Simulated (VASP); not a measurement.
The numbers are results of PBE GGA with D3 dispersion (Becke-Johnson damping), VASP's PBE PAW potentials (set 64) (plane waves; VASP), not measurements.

A VASP calculation is set up with these files.

**POSCAR**
```
SrTe
1
    0.0000000000     3.3300000000     3.3300000000
    3.3300000000     0.0000000000     3.3300000000
    3.3300000000     3.3300000000     0.0000000000
Sr Te
1 1
Direct
  0.0000000000   0.0000000000   0.0000000000
  0.5000000000   0.5000000000   0.5000000000
```

**INCAR**
```
SYSTEM = SrTe
PREC = Accurate; ENCUT = 520; LREAL = F
LASPH = T
EDIFF = 1E-6; NELM = 100; ALGO = Normal
LMAXMIX = 4
ISMEAR = 0; SIGMA = 0.05
GGA = PE; IVDW = 12
IBRION = 2; NSW = 60; ISIF = 3
EDIFFG = -0.01
LWAVE = F; LCHARG = F
```

KPOINTS:
```
Automatic
0
Gamma
 6 6 6
```

POTCAR, in this order: Sr_sv Te (PBE.64 set). Program: vasp_std.

Unless said otherwise, spin-orbit coupling is left out, though it shifts the bands of the heavy elements here.

Q: Estimate the energy per atom (σ→0), dispersion energy, volume per atom, band gap (on the k-mesh).

A: 
```json
{
 "energy per atom (σ→0)": "-4.470 eV/atom",
 "dispersion_energy": "-0.688 eV",
 "band gap (on the k-mesh)": "1.65 eV",
 "volume_per_atom": "36.34 Å³/atom"
}
```

OSZICAR:
```
...
       N       E                     dE             d eps       ncg     rms          rms(c)
DAV:   1    -0.825232187677E+01   -0.24440E-02   -0.12081E-02   452   0.838E-01    0.166E-01
DAV:   2    -0.825198038834E+01    0.34149E-03   -0.99810E-04   508   0.256E-01    0.879E-02
DAV:   3    -0.825183989195E+01    0.14050E-03   -0.27881E-04   660   0.111E-01    0.633E-02
DAV:   4    -0.825183561160E+01    0.42804E-05   -0.34391E-05   700   0.356E-02    0.342E-02
DAV:   5    -0.825183580040E+01   -0.18880E-06   -0.25345E-05   636   0.272E-02    0.469E-03
DAV:   6    -0.825183576387E+01    0.36528E-07   -0.37933E-07   280   0.497E-03
   3 F= -.89402657E+01 E0= -.89402657E+01  d E =-.205917E-02
```

The compound is SrTe in the rock salt structure. This run relaxes it. Symmetry was kept, so distortions that lower it aren't found.
